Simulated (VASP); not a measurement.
OSZICAR of a VASP run on NbAs (relaxed from the NbAs structure, space group I4_1md):

### OSZICAR
```
       N       E                     dE             d eps       ncg     rms          rms(c)
DAV:   1     0.295785962645E+03    0.29579E+03   -0.17191E+04  2652   0.132E+03
DAV:   2    -0.773322472615E+01   -0.30352E+03   -0.29843E+03  3214   0.483E+02
DAV:   3    -0.327683727035E+02   -0.25035E+02   -0.24824E+02  4586   0.101E+02
DAV:   4    -0.344348272751E+02   -0.16665E+01   -0.16595E+01  3962   0.238E+01
DAV:   5    -0.344941320375E+02   -0.59305E-01   -0.59274E-01  4282   0.436E+00    0.111E+01
DAV:   6    -0.325262985024E+02    0.19678E+01   -0.10843E+01  3808   0.204E+01    0.311E+00
DAV:   7    -0.325281380372E+02   -0.18395E-02   -0.50022E-01  4384   0.392E+00    0.197E+00
DAV:   8    -0.325201686321E+02    0.79694E-02   -0.52068E-02  3526   0.151E+00    0.468E-01
DAV:   9    -0.325203827229E+02   -0.21409E-03   -0.77895E-03  4554   0.704E-01    0.233E-01
DAV:  10    -0.325206031908E+02   -0.22047E-03   -0.73214E-04  3344   0.266E-01    0.276E-02
DAV:  11    -0.325205959953E+02    0.71954E-05   -0.13955E-04  3908   0.678E-02    0.131E-02
DAV:  12    -0.325205917062E+02    0.42891E-05   -0.75914E-06  3390   0.277E-02    0.460E-03
DAV:  13    -0.325205911309E+02    0.57535E-06   -0.32437E-07  2360   0.508E-03
   1 F= -.32520591E+02 E0= -.32519756E+02  d E =-.166953E-02
```

**Question.** Which electronic solver shows in the log?

**Answer.** It is blocked Davidson (ALGO = Normal, or the opening steps of other solvers). The INCAR had ALGO = Normal.

**Question.** Can the final energy be trusted as converged?

**Answer.** The run converged. It stopped with EDIFF = 1E-6, NELM = 100 (PBE GGA, plane waves, VASP's PBE PAW potentials (set 64)).

The starting cell was generated in the NbAs type (I4_1md), which is named after this compound and is its known phase. It was relaxed first. The k-mesh is coarse (spacing up to 0.32 per Å, 2π included), so the numbers may not be converged in it.
